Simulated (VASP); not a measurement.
Energy against volume of TaC (rock salt). Calculation: rev-vdW-DF2, VASP's PBE PAW potentials (set 64) (plane waves; VASP). Run with 520 eV cut-off, 14×14×14 Γ-centred mesh, first-order Methfessel-Paxton smearing of 0.10 eV, potentials Ta_pv C.

```json
[
 {"V (Å³/atom)": "10.798", "E (eV/atom)": "-9.57360"},
 {"V (Å³/atom)": "11.132", "E (eV/atom)": "-9.58478"},
 {"V (Å³/atom)": "11.466", "E (eV/atom)": "-9.57513"},
 {"V (Å³/atom)": "11.800", "E (eV/atom)": "-9.54768"}
]
```

Q: Fit these four points and predict the energy of the run at 10.464 Å³/atom.

A: A cubic in V^(−2/3), the third-order Birch-Murnaghan form, passes through the four points with V0 = 11.14 Å³/atom and B0 = 332 GPa, and gives -9.5381 eV/atom there. The run gave -9.5380 eV/atom, +0.1 meV/atom from the fit; all five points give B0 = 332 GPa.

The compound is TaC in the rock salt structure. It was relaxed first.
